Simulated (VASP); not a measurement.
A periodic (001) film of SiC (zinc blende) under biaxial in-plane strain, normal axis and ions relaxed with PBEsol. Gaps from PBEsol in VASP (PAW), over mesh and path in the film cell's folded zone.

```json
[
 {"strain (%)": "-1", "gap (eV)": "1.135"},
 {"strain (%)": "+0", "gap (eV)": "1.222"},
 {"strain (%)": "+1", "gap (eV)": "1.060"}
]
```

Q: Take the slope on the side of compression and predict the gap at -3 %.

A: The slope is 0.087 eV per cent, which gives 1.222 + (0.087)(-3) = 0.96 eV. The run gave 0.92 eV, -0.04 eV from the line.

Runs of the series that failed, ran out of time, didn't relax or are held back are left out.

The compound is SiC in the zinc blende structure. Strain is counted from an in-plane cell edge of 3.083 Å (cubic lattice constant 4.36 Å), which was not relaxed at this level.
